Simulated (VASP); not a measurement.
VASP runs on Pt (fcc) share one base input (PBEsol GGA, plane waves, VASP's PBE PAW potentials (set 64)) and change the settings named in each case.

### KPOINTS
```
Automatic mesh
0
Gamma
14 14 14
0 0 0
```

**POSCAR**
```
Pt
1
    0.0000000000     1.9600000000     1.9600000000
    1.9600000000     0.0000000000     1.9600000000
    1.9600000000     1.9600000000     0.0000000000
Pt
1
Direct
  0.0000000000   0.0000000000   0.0000000000
```

### INCAR
```
LASPH = T   # aspherical one-centre terms
ISMEAR = 1   # Methfessel-Paxton
LWAVE = F
ENCUT = 550   # plane-wave cut-off (eV)
LREAL = F
EDIFF = 1E-7   # SCF stop (eV)
NELM = 100   # most electronic steps
SIGMA = 0.1   # width (eV)
PREC = Accurate
LMAXMIX = 6   # l cut-off of mixed one-centre charges
ALGO = Normal
ISIF = 2   # forces and stress, cell fixed
SYSTEM = Pt
LCHARG = F
GGA = PS
```

POTCAR, in this order: Pt (PBE.64 set). Program: vasp_std.

```tsv
change	electronic steps
base run	12
NBANDS = 6, NEDOS = 601	12
NBANDS = 7, NEDOS = 601	12
NBANDS = 9, NEDOS = 601	12
NBANDS = 13, NEDOS = 601	12
NBANDS = 21, NEDOS = 601	12
NBANDS = 37, NEDOS = 601	12
NBANDS = 69, NEDOS = 601	12
NBANDS = 133, NEDOS = 601	11
```

The compound is Pt in the fcc structure. The cell was not relaxed at this level.
